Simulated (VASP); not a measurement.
Here is the system:

```yaml
crystal:
  lattice:
    - [2.30604, -3.99418, 0.00000]
    - [2.30604, 3.99418, 0.00000]
    - [0.00000, 0.00000, 7.53632]
  atoms:
    - { symbol: Ag, position: [0.66667, 0.33333, 0.50007] }
    - { symbol: Ag, position: [0.33333, 0.66667, 0.00007] }
    - { symbol: I, position: [0.66667, 0.33333, 0.87493] }
    - { symbol: I, position: [0.33333, 0.66667, 0.37493] }
```

These are r2SCAN+rVV10, VASP's PBE PAW potentials (set 64) (plane waves; VASP) values and carry that method's errors. Settings: 520 eV cut-off, 6×6×4 Γ-centred mesh, tetrahedra with Blöchl corrections, potentials Ag I.

The cores are frozen, which limits the accuracy of field gradients.

**Question.** Give the principal components of the electric field gradient (V/Å²) and the asymmetry η at each nucleus.

**Answer.** 
```csv
atom,Vxx,Vyy,Vzz,η
Ag1,0.0,0.0,0.1,-
Ag2,0.0,0.0,0.1,-
I3,-2.2,-2.2,4.5,0.00
I4,-2.2,-2.2,4.5,0.00
```

The compound is AgI in the wurtzite structure. It was relaxed first.
